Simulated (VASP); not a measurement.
All values below come from PW91 GGA, VASP's PBE PAW potentials (set 64) (plane waves; VASP). For the first row: Numerical set-up: 520 eV cut-off, 9×9×9 Γ-centred mesh, Gaussian smearing of 0.050 eV, potentials Na_pv H.

```csv
system,energy (eV/atom)
NaH (rock salt),-2.5730
Na atom,-0.2087
H atom,-1.1253
```

Atoms are spin-polarised in a large box without symmetry, with the spin fixed at one unpaired s electron each; no zero-point energy is added.

**Question.** What is the cohesive energy per atom of NaH?

**Answer.** The references average (1×(-0.2087) + 1×(-1.1253))/2 = -0.6670 eV, so the cohesive energy is -0.6670 − (-2.5730) = 1.906 eV/atom.
